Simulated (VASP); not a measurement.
Energy against volume of Be₂C (antifluorite). Method: MS2 meta-GGA, VASP's PBE PAW potentials (set 64) (plane waves; VASP). Settings: 520 eV cut-off, 9×9×9 Γ-centred mesh, Gaussian smearing of 0.050 eV, potentials Be C.

```csv
V (Å³/atom),E (eV/atom)
6.470,-7.23950
6.670,-7.24316
6.870,-7.23891
7.070,-7.22773
```

Question: Fit these four points and predict the energy of the run at 6.270 Å³/atom.

Answer: A cubic in V^(−2/3), the third-order Birch-Murnaghan form, passes through the four points with V0 = 6.66 Å³/atom and B0 = 212 GPa, and gives -7.2268 eV/atom there. The run gave -7.2268 eV/atom, +0.0 meV/atom from the fit; all five points give B0 = 212 GPa.

The compound is Be2C in the antifluorite structure. It was relaxed first.
